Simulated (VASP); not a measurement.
Consider the following.

```xyz
8
Lattice="-2.7136 2.7136 5.3438 2.7136 -2.7136 5.3438 2.7136 2.7136 -5.3438" Properties=species:S:1:pos:R:3 pbc="T T T"
Zn    -2.7136     2.7136     5.3438
Zn     0.0000     2.7136     2.6719
Ge     0.0000     0.0000     5.3438
Ge     2.7136     0.0000     2.6719
P      1.3452     1.3568     6.6798
P      1.3568    -1.3452     4.0079
P      1.3685     1.3568     1.3360
P      1.3568     4.0588    -1.3360
```

These are PBEsol GGA, VASP's PBE PAW potentials (set 64) (plane waves; VASP) values and carry that method's errors. Settings: 400 eV cut-off, 7×7×7 Γ-centred mesh, tetrahedra with Blöchl corrections, potentials Zn Ge_d P.

Q: Tabulate the total density of states (states/eV per cell) against energy (eV; zero at the valence-band maximum or, without a gap, the Fermi level).

A: 
```tsv
E (eV)	DOS (states/eV)
-9.99	0.00
-9.36	0.00
-8.74	0.64
-8.21	3.15
-7.59	8.08
-6.96	40.2
-6.34	3.02
-5.71	1.00
-5.19	2.96
-4.57	1.80
-3.94	4.28
-3.32	4.07
-2.69	5.64
-2.17	3.44
-1.55	3.98
-0.92	5.97
-0.29	0.69
0.23	0.00
0.85	0.00
1.48	2.16
2.10	4.19
2.73	5.15
3.25	3.47
3.87	6.31
4.50	2.75
```
Within 2 eV below the valence-band maximum the largest weight inside VASP's projection spheres is P p, then Zn p.

The compound is ZnGeP2 in the chalcopyrite structure. It was relaxed first.
